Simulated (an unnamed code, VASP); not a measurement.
**Cross-check of AlRu4 (Ru(0001), 4 layers, one monolayer of Al on hcp sites) between VASP and the unnamed code**

Aim: how closely do two programs agree when they are given the same cell, functional and k mesh? Of the first pair: The structure shown is the start of the unnamed-code relaxation below; VASP solves that cell, so the two are compared at the walk's first step.

Program: the unnamed code. Level of theory: plane waves, with VASP 6.6.1 beside it; PBE. Results are calculated unless marked as measured.

**1. The starting structure**

The cell holds 5 atoms: 4 Ru and 1 Al. Its edges and angles: a = 2.700 Å, b = 2.700 Å, c = 25.415 Å, α = 90.0°, β = 90.0°, γ = 60.0°. Vacuum lies along c.

**2. The unnamed code: relaxation, PBE**

The unnamed code runs on its default PAW (the set named soft_2) files.

The two programs are compared at the cell with which this relaxation starts, whose forces are those of its first step.

input.yaml reads:

```yaml
crystal:
  lattice:
    - [2.7, 0.0, 0.0]
    - [1.35, 2.3382685902, 0.0]
    - [0.0, 0.0, 25.4152]
  atoms:
    - { symbol: Ru, position: [0.6666666667, 0.6666666667, 0.3265762221] }
    - { symbol: Ru, position: [0.0, 0.0, 0.4107148478] }
    - { symbol: Ru, position: [0.6666666667, 0.6666666667, 0.4948534735] }
    - { symbol: Ru, position: [0.0, 0.0, 0.5789920992] }
    - { symbol: Al, position: [0.6666666667, 0.6666666667, 0.664283367] }
kpoints:
  mp_grid: { grid: [12, 12, 1] }
hamiltonian:
  xc: pbe
scf:
  occupations: { method: fermi_dirac, width: 0.1 }
  convergence: { dr2_threshold: 1.0e-08 }
efield:
  axis: 3
  dipole_correction: true
  ramp_position: 0.97
  ramp_width: 0.04
relax:
  f_tol: 0.01
  constraints: [{ sites: [0, 1] }]
output:
  write_potential: true
  write_density: true
  volumetric_format: npy
```

Command:

```
dft run input.yaml --threads 4 --pin off --max-ram 8192MiB --backend cpu --events-out ev --progress --plain --runs-dir out
```

Numbers of over 12 decimals in the logs are rounded to 6 here.

The program printed:

```text
Engine: dft, x86_64-unknown-linux-gnu
Pseudopotentials: kind: paw
Pseudopotential: Ru, paw, valence charge 16, recommended cutoff 420 eV (normal), Ru.paw
Pseudopotential: Al, paw, valence charge 3, recommended cutoff 420 eV (normal), Al.paw
Functional definition: PBE
  parameter kappa = 0.804
  parameter beta = 0.066725
  exchange = pbe_x(kappa = kappa, mu = beta*pi^2/3)
  correlation = pbe_c(beta = beta)
Crystal: 5 atoms, lattice volume = 160.454 Å³
Basis set: ecut = 420 eV, 3199 PW (Γ), exchange–correlation on 40×40×360 points (8 copies of the dense FFT grid, shifted against one another)
Bands: 41, of which v1, the nominal top of the filled ones, is band 34 counted from 1 (33 counted from 0)
Symmetry: 6 space group operations
Space group: P3m1 (ITA 156), of the structure as read, at distance tolerance 5.4e-5 Å
k-points: 19 of 144 (time reversal used)
Non-local potential: Ru, projectors of the file, l = 0: 3, l = 1: 2, l = 2: 2, l = 3: 1
Non-local potential: Al, projectors of the file, l = 0: 2, l = 1: 2, l = 2: 1
PAW form: soft (Blöchl's): semilocal exchange-correlation on the pseudo side does not see the compensation charge
PAW one-centre angular grid: Ru, 590 points (default); XC on 64 Gauss nodes
PAW one-centre angular grid: Al, 110 points (default); XC on 64 Gauss nodes
Initial density: superposition of atomic densities (neutral atoms: chi_scale 0, normalization atom), corrected by the library's trained network
Initial wavefunctions: pseudopotential atomic-orbital guess
Functional: x = pbe(κ = 0.804, μ = 0.219515), c = pbe(β = 0.066725)
SCF iter   1: F=—  HF=-24051.176364 eV  |F-HF|=—  |Δ(HF+E_count)|=         —  Δρ=1.02e-2  dr2=1.79e0  ethr=1.77e-3  p=0.037 e·Å  D=4.12e-2 V/Å  ΔV_dip=-1.05 eV  dr2_dipole=2.19e-1  V_vac-E_F(+/−)=3.71/4.76 eV  ⟨swp⟩=8.8  Hψ=3637  notcnv=0
efield: sawtooth ramp at fractional position 0.9700 (set: `efield.ramp_position`, or a place that a band, a saddle search or an elastic batch's reference lends), width 0.0400; the density the first Hamiltonian is built on has a dipole p = 0.037 e·Å; the dipole correction subtracts the counter field D = 4.12e-2 V/Å, which shifts the + side's vacuum level by -1.05 eV against the − side's; the planar-averaged density in the ramp window peaks in size at 8.5e-6 e/Å³
preconditioner: auto → LDOS  [metal: Δε(μ)=0.015 eV  Ē_g=4.841 eV  σ=0.100 eV  W_gap=0.04  n_scr=18 (ndim 8)  ℏωp=17.3 eV  f_vac=0.517  D(μ)=5.29/eV (n_scr^D=18)  β→1.0]
SCF iter   2: F=—  HF=-24051.137392 eV  |F-HF|=—  |Δ(HF+E_count)|=   3.90e-2  Δρ=3.44e-3  dr2=1.22e-1  ethr=1.77e-3  p=0.031 e·Å  D=3.47e-2 V/Å  ΔV_dip=-0.88 eV  dr2_dipole=6.78e-2  V_vac-E_F(+/−)=4.13/5.02 eV  ⟨swp⟩=1.2  Hψ=937  notcnv=0
SCF iter   3: F=—  HF=-24051.134641 eV  |F-HF|=—  |Δ(HF+E_count)|=   2.75e-3  Δρ=1.97e-3  dr2=2.07e-2  ethr=1.82e-4  p=0.029 e·Å  D=3.27e-2 V/Å  ΔV_dip=-0.83 eV  dr2_dipole=1.95e-3  V_vac-E_F(+/−)=4.24/5.07 eV  ⟨swp⟩=2.0  Hψ=1061  notcnv=0
SCF iter   4: F=—  HF=-24051.133297 eV  |F-HF|=—  |Δ(HF+E_count)|=   1.34e-3  Δρ=1.00e-3  dr2=4.81e-3  ethr=3.09e-5  p=0.028 e·Å  D=3.15e-2 V/Å  ΔV_dip=-0.80 eV  dr2_dipole=6.74e-4  V_vac-E_F(+/−)=4.26/5.06 eV  ⟨swp⟩=2.4  Hψ=1320  notcnv=0
SCF iter   5: F=—  HF=-24051.132310 eV  |F-HF|=—  |Δ(HF+E_count)|=   9.88e-4  Δρ=2.14e-4  dr2=2.96e-4  ethr=7.17e-6  p=0.028 e·Å  D=3.11e-2 V/Å  ΔV_dip=-0.79 eV  dr2_dipole=9.57e-5  V_vac-E_F(+/−)=4.28/5.07 eV  ⟨swp⟩=2.4  Hψ=1194  notcnv=0
SCF iter   6: F=—  HF=-24051.132323 eV  |F-HF|=—  |Δ(HF+E_count)|=   1.33e-5  Δρ=8.05e-5  dr2=1.92e-5  ethr=4.41e-7  p=0.027 e·Å  D=3.09e-2 V/Å  ΔV_dip=-0.79 eV  dr2_dipole=1.40e-6  V_vac-E_F(+/−)=4.28/5.07 eV  ⟨swp⟩=2.2  Hψ=1163  notcnv=0
SCF iter   7: F=—  HF=-24051.132342 eV  |F-HF|=—  |Δ(HF+E_count)|=   1.97e-5  Δρ=3.30e-5  dr2=2.59e-6  ethr=2.87e-8  p=0.027 e·Å  D=3.09e-2 V/Å  ΔV_dip=-0.78 eV  dr2_dipole=1.46e-7  V_vac-E_F(+/−)=4.28/5.06 eV  ⟨swp⟩=2.4  Hψ=1228  notcnv=0
SCF iter   8: F=—  HF=-24051.132346 eV  |F-HF|=—  |Δ(HF+E_count)|=   3.46e-6  Δρ=1.18e-5  dr2=3.97e-7  ethr=3.86e-9  p=0.027 e·Å  D=3.09e-2 V/Å  ΔV_dip=-0.78 eV  dr2_dipole=2.53e-8  V_vac-E_F(+/−)=4.28/5.06 eV  ⟨swp⟩=2.3  Hψ=1174  notcnv=0
SCF iter   9: F=—  HF=-24051.132346 eV  |F-HF|=—  |Δ(HF+E_count)|=   1.45e-7  Δρ=5.09e-6  dr2=4.45e-8  ethr=5.92e-10  p=0.027 e·Å  D=3.09e-2 V/Å  ΔV_dip=-0.78 eV  dr2_dipole=9.17e-9  V_vac-E_F(+/−)=4.28/5.06 eV  ⟨swp⟩=2.4  Hψ=1210  notcnv=0
SCF iter  10: F=—  HF=-24051.132346 eV  |F-HF|=—  |Δ(HF+E_count)|=   1.01e-7  Δρ=2.39e-6  dr2=1.01e-8  ethr=1.49e-11  p=0.027 e·Å  D=3.09e-2 V/Å  ΔV_dip=-0.78 eV  dr2_dipole=9.36e-10  V_vac-E_F(+/−)=4.28/5.06 eV  ⟨swp⟩=10.5  Hψ=5884  notcnv=0
[...]
SCF 3 converged in 8 iterations: F = -24051.136479 eV  dr2 = 9.53e-9
relax step   3: F+E_penalty+E_count = -24051.13647877 eV  Δ(F+E_penalty+E_count) = -2.103e-4 eV  max|allowed force component| = 2.508e-2 eV/Å  Δτ_max = 0.0182 Å  (8 SCF iters, accepted)
SCF iter   1: F=—  HF=-24051.136615 eV  |F-HF|=—  |Δ(HF+E_count)|=         —  Δρ=3.22e-4  dr2=1.10e-3  ethr=1.85e-5  p=0.027 e·Å  D=3.09e-2 V/Å  ΔV_dip=-0.79 eV  dr2_dipole=9.42e-5  V_vac-E_F(+/−)=4.29/5.07 eV  ⟨swp⟩=2.0  Hψ=1456  notcnv=0
efield: sawtooth ramp at fractional position 0.9700 (set: `efield.ramp_position`, or a place that a band, a saddle search or an elastic batch's reference lends), width 0.0400; the density the first Hamiltonian is built on has a dipole p = 0.027 e·Å; the dipole correction subtracts the counter field D = 3.09e-2 V/Å, which shifts the + side's vacuum level by -0.79 eV against the − side's; the planar-averaged density in the ramp window peaks in size at 1.2e-6 e/Å³
preconditioner: auto → LDOS  [metal: Δε(μ)=0.029 eV  Ē_g=4.860 eV  σ=0.100 eV  W_gap=0.07  n_scr=18 (ndim 8)  ℏωp=17.3 eV  f_vac=0.517  D(μ)=4.88/eV (n_scr^D=18)  β→1.0]
SCF iter   2: F=—  HF=-24051.136567 eV  |F-HF|=—  |Δ(HF+E_count)|=   4.79e-5  Δρ=1.89e-4  dr2=2.21e-4  ethr=1.64e-6  p=0.027 e·Å  D=3.10e-2 V/Å  ΔV_dip=-0.79 eV  dr2_dipole=2.09e-5  V_vac-E_F(+/−)=4.29/5.07 eV  ⟨swp⟩=2.0  Hψ=1213  notcnv=0
SCF iter   3: F=—  HF=-24051.136557 eV  |F-HF|=—  |Δ(HF+E_count)|=   1.06e-5  Δρ=1.10e-4  dr2=5.27e-5  ethr=3.30e-7  p=0.027 e·Å  D=3.10e-2 V/Å  ΔV_dip=-0.79 eV  dr2_dipole=2.14e-8  V_vac-E_F(+/−)=4.29/5.07 eV  ⟨swp⟩=2.4  Hψ=1288  notcnv=0
SCF iter   4: F=—  HF=-24051.136543 eV  |F-HF|=—  |Δ(HF+E_count)|=   1.35e-5  Δρ=2.38e-5  dr2=4.52e-6  ethr=7.86e-8  p=0.027 e·Å  D=3.10e-2 V/Å  ΔV_dip=-0.79 eV  dr2_dipole=4.44e-7  V_vac-E_F(+/−)=4.29/5.07 eV  ⟨swp⟩=3.0  Hψ=1318  notcnv=0
SCF iter   5: F=—  HF=-24051.136550 eV  |F-HF|=—  |Δ(HF+E_count)|=   6.68e-6  Δρ=1.30e-5  dr2=1.67e-6  ethr=6.75e-9  p=0.027 e·Å  D=3.10e-2 V/Å  ΔV_dip=-0.79 eV  dr2_dipole=5.89e-7  V_vac-E_F(+/−)=4.29/5.07 eV  ⟨swp⟩=2.2  Hψ=1140  notcnv=0
SCF iter   6: F=—  HF=-24051.136550 eV  |F-HF|=—  |Δ(HF+E_count)|=   1.95e-7  Δρ=3.89e-6  dr2=1.63e-7  ethr=2.49e-9  p=0.027 e·Å  D=3.10e-2 V/Å  ΔV_dip=-0.79 eV  dr2_dipole=7.05e-8  V_vac-E_F(+/−)=4.29/5.07 eV  ⟨swp⟩=1.9  Hψ=960  notcnv=0
SCF iter   7: F=-24051.136550 eV  HF=-24051.136550 eV  |F-HF|=3.01e-8  |Δ(HF+E_count)|=   3.89e-9  Δρ=1.78e-6  dr2=4.76e-9  ethr=1.49e-11  p=0.027 e·Å  D=3.10e-2 V/Å  ΔV_dip=-0.79 eV  dr2_dipole=1.08e-9  V_vac-E_F(+/−)=4.29/5.07 eV  ⟨swp⟩=9.0  Hψ=6258  notcnv=0
SCF 4 converged in 7 iterations: F = -24051.136550 eV  dr2 = 4.76e-9
relax step   4: F+E_penalty+E_count = -24051.13654997 eV  Δ(F+E_penalty+E_count) = -7.120e-5 eV  max|allowed force component| = 7.227e-4 eV/Å  Δτ_max = 0.0065 Å  (7 SCF iters, accepted)
NSCF: frozen V_eff on 19 k-points
the band table was solved once a step of the walk had ended and its energy, with any forces and stress, was formed, with the checks that follow a solve (3625 applications of the Hamiltonian). They found nothing against the state; the energy, forces and stress were not computed again (output.eigenvalues in the input reference)
WARN: The input density's exchange-correlation potential varies sharply where the density is thin. Do not read a vacuum level from v_tot or v_xc, or from such a field of the output density. On a cell that repeats whose density bears no net charge and no dipole along the vacuum's axis use v_es (v_loc + v_h of the components); under efield.dipole_correction with no amplitude use v_es + v_field, which holds any external [...]
SCF converged after 7 iterations
Free energy (F): -24051.136550 eV
Harris-Foulkes:  -24051.136550 eV  (|F-HF|=3.01e-8)
Internal energy: -24050.977777 eV  (E = F + TS)
E sigma→0 (E₀):  -24051.057164 eV
Entropy (-TS):   -0.158773 eV (-31.755 meV/atom)
Fermi energy:    6.182051 eV
Dipole field:    D = 0.030939 V/Å  (p = 0.027435 e·Å, saw-weighted, corrected)
Work function:   Φ+ = 4.2863 eV   Φ− = 5.0727 eV
Levels:          The Fermi level and band energies are counted from a zero that moves with the ramp; work functions are not
--- Per-component energies (eV) ---
  E_band       = -1309.521304
  E_kinetic    = 2079.639711
  E_local      = -118461.462242  (includes V_loc(G=0)·N_el)
  E_nonlocal   = 1384.113327
  E_hartree    = 57781.106866
  E_xc         = -800.695844
  E_vxc        = -984.110940  (∫ρ·V_xc dr)
  E_paw        = -14311.008930  (= ΣΔE_a)
  E_vpaw       = -891.385172  (= ΣTr[D̂ρ^β])
  E_aug_tail   = -0.000779  (compensation charges beyond the density's cutoff)
  E_efield     = 0.000424  (sawtooth field / dipole correction)
  E_vefield    = 1.465147  (∫n·V_field dr)
  E_ewald      = 48277.329690
  E_smearing   = -0.158773  (= −TS)
  E_closure    = 0.000000  (closes the sum)
  Σ components = -24051.136550   (vs F -24051.136550, Δ=0.00e0)
--- Forces (eV/Å), atoms counted from 1 ---
  atom   1  Ru     0.00000000     0.00000000     0.47302982
  atom   2  Ru    -0.00000000     0.00000000    -0.47208034
  atom   3  Ru    -0.00000000    -0.00000000    -0.00056147
  atom   4  Ru     0.00000000     0.00000000    -0.00072266
  atom   5  Al     0.00000000    -0.00000000     0.00033985
  max |Σ_I F_I| component: 5.19e-6 eV/Å
--- Band table (eV; the first three rows and the last of 19) ---
  k-point 0: bands = [... 30 lower, 4.2324, 4.2324, 5.2209, 5.3015, 5.3015, 6.2597, 6.2597, 6.9822, ... 3 higher]
  k-point 1: bands = [... 30 lower, 4.1501, 4.3986, 4.8354, 5.2232, 5.2236, 5.9321, 6.1961, 6.4109, ... 3 higher]
  k-point 2: bands = [... 30 lower, 4.3629, 4.6250, 4.8056, 4.8900, 5.2884, 5.5948, 6.0878, 6.7051, ... 3 higher]
  k-point 18: bands = [... 30 lower, 4.9866, 5.2348, 6.2258, 6.8106, 7.0772, 7.2266, 7.3162, 7.6163, ... 3 higher]
--- Relaxed structure (4 steps of the walk, 4 accepted, 0 SCFs on fresh bases) ---
  F+E_penalty+E_count = -24051.13654997 eV   max|allowed force component| = 7.227e-4 eV/Å
  atoms:
    - { symbol: Ru, position: [0.666667, 0.666667, 0.3265762221] }
    - { symbol: Ru, position: [-2.22044604937956e-17, -2.2204460493795604e-17, 0.4107148478] }
    - { symbol: Ru, position: [0.666667, 0.666667, 0.494265] }
    - { symbol: Ru, position: [-2.187045122230521e-17, -2.2204460493795604e-17, 0.579472] }
    - { symbol: Al, position: [0.666667, 0.666667, 0.663787] }
```

Wall time 8.9 s (4 threads of AMD EPYC 9R14 (Zen 4), shared host); peak memory 0.56 GiB.

**3. VASP: single point, PBE, start cell, pair 1**

The same cell, functional, mesh and smearing now go to VASP, with its own data sets.

Lines of VASP's logs that name or quote its potential files are left out.

INCAR reads:

```
SYSTEM = AlRu4
PREC = Accurate
ENCUT = 400
EDIFF = 1E-06
NELM = 120
ISMEAR = -1
SIGMA = 0.1
LREAL = .FALSE.
ALGO = Normal
GGA = PE
NBANDS = 36
LASPH = .TRUE.
LORBIT = 11
LWAVE = .FALSE.
LCHARG = .FALSE.
ISIF = 2
LDIPOL = .TRUE.
IDIPOL = 3
DIPOL = 0.5 0.5 0.495
LVHAR = .TRUE.
GGA_COMPAT = .FALSE.
NELMDL = -8
KPAR = 2
```

POSCAR reads:

```
AlRu4
1.0
    2.7000000000      0.0000000000      0.0000000000
    1.3500000000      2.3382685902      0.0000000000
    0.0000000000      0.0000000000     25.4152000000
Ru Al
4 1
Direct
    0.6666666082      0.6666667835      0.3265762221
    0.9999999415      0.0000001168      0.4107148478
    0.6666666082      0.6666667835      0.4948534735
    0.9999999415      0.0000001168      0.5789920992
    0.6666666082      0.6666667835      0.6642833816
```

KPOINTS reads:

```
Automatic mesh
0
Gamma
12 12 1
0 0 0
```

Potentials, in the order of the species: Ru_pv and Al (PBE family, release 64).

Command:

```
mpirun -np 2 vasp_std
```

The program printed:

```text
[banner, memory and clock lines left out]
running    2 mpi-ranks, on    1 nodes
 distrk:  each k-point on    1 cores,    2 groups
 distr:  one band on    1 cores,    1 groups

 POSCAR found type information on POSCAR RuAl
 POSCAR found :  2 types and       5 ions
 LDA part: xc-table for (Slater+PW92), standard interpolation
 POSCAR, INCAR and KPOINTS ok, starting setup
 FFT: planning ... GRIDC
 FFT: planning ... GRID_SOFT
 FFT: planning ... GRID
 WAVECAR not read
 entering main loop
       N       E                     dE             d eps       ncg     rms          rms(c)
DAV:   1     0.452152447177E+03    0.45215E+03   -0.33124E+04  1880   0.125E+03
DAV:   2    -0.263574781708E+02   -0.47851E+03   -0.46492E+03  1484   0.392E+02
DAV:   3    -0.421225778701E+02   -0.15765E+02   -0.14922E+02  1776   0.644E+01
DAV:   4    -0.426111829140E+02   -0.48861E+00   -0.48276E+00  1804   0.968E+00
DAV:   5    -0.426301338155E+02   -0.18951E-01   -0.17958E-01  1892   0.161E+00
DAV:   6    -0.426307321068E+02   -0.59829E-03   -0.59718E-03  1872   0.261E-01
DAV:   7    -0.426307666223E+02   -0.34515E-04   -0.34501E-04  1884   0.465E-02
DAV:   8    -0.426307680962E+02   -0.14740E-05   -0.14738E-05  1416   0.843E-03    0.242E+01
DAV:   9    -0.839259849869E+02   -0.41295E+02   -0.23875E+02  2036   0.965E+01    0.471E+01
DAV:  10    -0.390719738575E+02    0.44854E+02   -0.18666E+02  2000   0.436E+01    0.895E+00
DAV:  11    -0.530359648626E+02   -0.13964E+02   -0.87486E+01  1704   0.543E+01    0.279E+01
DAV:  12    -0.403279883847E+02    0.12708E+02   -0.61880E+01  1848   0.231E+01    0.684E+00
DAV:  13    -0.398513076065E+02    0.47668E+00   -0.80687E+00  1624   0.159E+01    0.412E+00
DAV:  14    -0.395822528312E+02    0.26905E+00   -0.22082E+00  1724   0.878E+00    0.191E+00
[...]
DAV:  26    -0.395474334117E+02   -0.43119E-04   -0.22110E-05  1392   0.267E-02    0.119E-02
DAV:  27    -0.395474508438E+02   -0.17432E-04   -0.81836E-06  1260   0.130E-02    0.338E-03
DAV:  28    -0.395474729563E+02   -0.22112E-04   -0.47577E-06  1072   0.929E-03    0.673E-03
DAV:  29    -0.395474796623E+02   -0.67060E-05   -0.61516E-07   800   0.477E-03    0.490E-03
DAV:  30    -0.395474983590E+02   -0.18697E-04   -0.29452E-06   996   0.554E-03    0.152E-03
DAV:  31    -0.395475022993E+02   -0.39403E-05   -0.24979E-07   796   0.223E-03    0.147E-03
DAV:  32    -0.395475041865E+02   -0.18872E-05   -0.18040E-07   748   0.160E-03    0.797E-04
DAV:  33    -0.395475046030E+02   -0.41649E-06   -0.56610E-08   688   0.905E-04
   1 F= -.39547505E+02 E0= -.39465359E+02  d E =-.164291E+00
```

(Continued in part 2 of 2.)

[Lines on the potential files, build, host, timing and source positions are cut from VASP's logs without a mark.]

[Logs are printed without paths, hosts, clocks, repeated set-up lines and the standing remarks that a program may print on its own settings, such as how far it seeks lower states.]

[Hosts, paths, dates, database ids (printed as entryN), source tags and the programs' standing remarks are cut or masked in the printed files.]

[VASP runs that did not converge can be left out without a line of their own.]
